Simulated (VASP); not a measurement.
# MoSeS in VASP: single point with PBEsol+D3(BJ)

Aim: the single point of MoSeS with PBEsol+D3(BJ).

All numbers are computed with VASP 6.6.1; they aren't measurements. Logs are shortened: lines on timing, memory, paths and dates and some standing lists are left out, and cuts for length are marked.

## (1) The cell of the first run

The cell holds a sheet with vacuum, 3 atoms: a = 3.176 Å, b = 3.176 Å, c = 30.200 Å, α = 90.00°, β = 90.00°, γ = 120.00°.

## (2) Single point, PBEsol+D3(BJ)

The input, INCAR:

```
PREC = Accurate ; ENCUT = 400
EDIFF = 1E-6 ; ISMEAR = 0
SIGMA = 0.03 ; LREAL = False
LASPH = True ; NELM = 120
ALGO = Normal ; ISIF = 2
LWAVE = False ; LCHARG = True
LDIPOL = True ; IDIPOL = 3
DIPOL = 0.5 0.5 0.284 ; GGA = PS
IVDW = 12 ; LELF = True
LVHAR = True ; LVACPOTAV = True
NBANDS = 20 ; GGA_COMPAT = False
NELMDL = -8
```

The input, KPOINTS:

```
regular mesh
0
Gamma
  12 12 1
```

The input, POSCAR:

```
MoSeS
1.0
    3.1756122022      0.0000000000      0.0000000000
   -1.5878061011      2.7501608397      0.0000000000
    0.0000000000      0.0000000000     30.1999999990
S Mo Se
1 1 1
Direct
    0.6666666667      0.3333333333      0.2313793586
    0.3333333333      0.6666666667      0.2820871769
    0.6666666667      0.3333333333      0.3385202196
```

Potentials or basis: VASP PAW PBE potentials, release 64 (S, Mo_sv, Se).

The run is started by

```sh
$ cat potpaw_PBE.64/S/POTCAR potpaw_PBE.64/Mo_sv/POTCAR potpaw_PBE.64/Se/POTCAR > POTCAR
$ mpirun -np 1 vasp_std > vasp.out
```

OUTCAR:

```text
PREC = Accurate
   ENCUT = 400
   EDIFF = 1E-6
   ISMEAR = 0
   LREAL = False
   LASPH = True
   NELM = 120
   ISIF = 2
   GGA = PS
   IVDW = 12
   NELMDL = -8
 IVDW          = 12

 ion  position               nearest neighbor table
   1  0.667  0.333  0.231-   2 2.39   2 2.39   2 2.39
   2  0.333  0.667  0.282-   1 2.39   1 2.39   1 2.39   3 2.50   3 2.50   3 2.50
   3  0.667  0.333  0.339-   2 2.50   2 2.50   2 2.50

  LATTYP: Found a hexagonal cell.
 ALAT       =     3.1756122022
 C/A-ratio  =     9.5099773134

  Lattice vectors:

 A1 = (   3.1756122022,   0.0000000000,   0.0000000000)
 A2 = (  -1.5878061011,   2.7501608397,   0.0000000000)
 A3 = (   0.0000000000,   0.0000000000,  30.1999999990)

Analysis of symmetry for initial positions (statically):
=====================================================================
 Subroutine PRICEL returns:
 Original cell was already a primitive cell.

 Routine SETGRP: Setting up the symmetry group for a
 hexagonal supercell.

 Subroutine GETGRP returns: Found  6 space group operations
 (whereof  6 operations were pure point group operations)
 out of a pool of 24 trial point group operations.

The static configuration has the point symmetry C_3v.

Analysis of symmetry for dynamics (positions and initial velocities):
=====================================================================
 Subroutine PRICEL returns:
 Original cell was already a primitive cell.

 Routine SETGRP: Setting up the symmetry group for a
 hexagonal supercell.

 Subroutine GETGRP returns: Found  6 space group operations
 (whereof  6 operations were pure point group operations)
 out of a pool of 24 trial point group operations.

The dynamic configuration has the point symmetry C_3v.

 Subroutine INISYM returns: Found  6 space group operations
 (whereof  6 operations are pure point group operations),
 and found     1 'primitive' translations

----------------------------------------------------------------------------------------

                                     Primitive cell

  volume of cell :     263.7500

  direct lattice vectors                    reciprocal lattice vectors
     3.175612202  0.000000000  0.000000000     0.314899911  0.181807548  0.000000000
    -1.587806101  2.750160840  0.000000000     0.000000000  0.363615097  0.000000000
     0.000000000  0.000000000 30.199999999     0.000000000  0.000000000  0.033112583
[... 80 lines left out ...]
   EDIFF  = 0.1E-05   stopping-criterion for ELM
   LREAL  =      F    real-space projection
   EDIFFG = 0.1E-04   stopping-criterion for IOM
   NSW    =      0    number of steps for IOM
   IBRION =     -1    ionic relax: 0-MD 1-quasi-New 2-CG
   NFREE  =      0    steps in history (QN), initial steepest desc. (CG)
   ISIF   =      2    stress and relaxation
   ISYM   =      2    0-nonsym 1-usesym 2-fastsym
   POTIM  = 0.5000    time-step for ionic-motion
   TEBEG  =    0.0;   TEEND  =   0.0 temperature during run
   PSTRESS=    0.0 pullay stress
   NELECT =      26.0000    total number of electrons
   NUPDOWN=      -1.0000    fix difference up-down
   EMIN   =  10.00;   EMAX   =-10.00  energy-range for DOS
   EFERMI =   0.00;   METHOD = LEGACY
   ISMEAR =     0;   SIGMA  =   0.03  broadening in eV -4-tet -1-fermi 0-gaus
   EFERMI_NEDOS =   21; number of points for ismear=-14 and -15
   IALGO  =     38    algorithm
   IMIX   =      4    mixing-type and parameters
     AMIX     =   0.40;   BMIX     =  1.00
     AMIX_MAG =   1.60;   BMIX_MAG =  1.00
  volume/ion in A,a.u.               =      87.92       593.29
  Fermi-wavevector in a.u.,A,eV,Ry     =   0.756255  1.429115  7.781473  0.571922
  Thomas-Fermi vector in A             =   1.854335
   LORBIT       =      0    0 simple, 1 ext, 2 COOP (PROOUT), +10 PAW based schemes
   GGA     = PS    functional components
   LHFCALC =     F    Hartree Fock is set to
   AEXX    =    0.0000 exact exchange contribution
   IVDW    =    12    specifies the selected vdW correction
   LEPSILON=     F    determine dielectric tensor
   LRPA    =     F    only Hartree local field effects (RPA)
 non-spin polarized calculation
 Gauss-broadening in eV      SIGMA  =   0.03
  energy-cutoff  :      400.00
  volume of cell :      263.75
 maximum number of plane-waves:      4823
 NGX is ok and might be reduce to    24
   NGX = 11   NGY = 11   NGZ = 99

 number of electron      26.0000000 magnetization

 dipolmoment           0.000000      0.000000     -0.034233 electrons x Angstroem

 Free energy of the ion-electron system (eV)
  ---------------------------------------------------
  ext. energy  EPLUGINS =         0.00000000
  ---------------------------------------------------
  free energy    TOTEN  =       -22.47256910 eV

  energy without entropy =      -22.47256910  energy(sigma->0) =      -22.47256910

 E-fermi :  -2.8793     XC(G=0):  -2.6623

 val. band max:       -3.0591104244   @ k =   0.3333   0.3333   0.0000
 cond. band min:      -1.3383369768   @ k =   0.1667   0.1667   0.0000
 fundamental gap:      1.7207734477
 Fermi energy:        -2.8792936521

 k-point     1 :       0.0000    0.0000    0.0000
  band No.  band energies     occupation
      1     -63.6951      2.00000
      2     -37.9341      2.00000
      3     -37.6583      2.00000
      4     -37.6583      2.00000
      5     -17.5273      2.00000
      6     -16.1492      2.00000
[... 426 lines left out ...]
     19       4.1197      0.00000
     20       6.4028      0.00000

------------------------ aborting loop because EDIFF is reached ----------------------------------------

 Edisp (eV)   -0.81089

 E8    (eV) :    -0.5432

  FORCE on cell =-STRESS in cart. coord.  units (eV):
  Direction    XX          YY          ZZ          XY          YZ          ZX
  --------------------------------------------------------------------------------------
  -------------------------------------------------------------------------------------
  Total      -0.04089    -0.04089    -0.02868    -0.00000    -0.00000     0.00000
  in kB      -0.24837    -0.24837    -0.17424    -0.00000    -0.00000     0.00000
  external pressure =       -0.22 kB  Pullay stress =        0.00 kB

 VOLUME and BASIS-vectors are now :
 -----------------------------------------------------------------------------
  energy-cutoff  :      400.00
  volume of cell :      263.75
      direct lattice vectors                 reciprocal lattice vectors
     3.175612202  0.000000000  0.000000000     0.314899911  0.181807548  0.000000000
    -1.587806101  2.750160840  0.000000000     0.000000000  0.363615097  0.000000000
     0.000000000  0.000000000 30.199999999     0.000000000  0.000000000  0.033112583

 POSITION                                       TOTAL-FORCE (eV/Angst)
 -----------------------------------------------------------------------------------
      1.58781      0.91672      6.98766        -0.000000     -0.000000     -0.002678
     -0.00000      1.83344      8.51903         0.000000      0.000000     -0.046519
      1.58781      0.91672     10.22331         0.000000     -0.000000      0.049197
 -----------------------------------------------------------------------------------
    total drift:                                0.000000     -0.000000      0.000275

  FREE ENERGIE OF THE ION-ELECTRON SYSTEM (eV)
  ---------------------------------------------------
  free  energy   TOTEN  =       -23.2834587156 eV

  energy  without entropy=      -23.2834587156  energy(sigma->0) =      -23.28345872

 vacuum level on the upper side and lower side of the slab         2.223         2.932
```

stdout:

```text
POSCAR found type information on POSCAR S MoSe
 POSCAR found :  3 types and       3 ions
 scaLAPACK will be used
 -----------------------------------------------------------------------------
|                                                                             |
[... 23 lines left out ...]
|     field-free region was found. Please increase the size of  your cell     |
|     in the dimension of the dipole correction to obtain accurate            |
|     workfunction values.                                                    |
|                                                                             |
 -----------------------------------------------------------------------------
```

Wall time 4.2 min (1 thread of Intel Xeon 8481C, shared host); peak memory 0.35 GiB.

Results:

| Quantity | Value |
| --- | --- |
| Free energy | -23.2835 eV |
| Largest force | 0.049 eV/Å |
| Band gap on the k mesh | 1.72 eV (least direct gap 1.80 eV) |
| Dispersion energy per atom | -0.270 eV |

Forces in eV/Å, atoms in the order of the input:
```
S    0.000  0.000 -0.003
Mo   0.000  0.000 -0.047
Se   0.000  0.000  0.049
```

Caveat: the PAW data sets were made with another functional, which shifts forces and pressure a little.
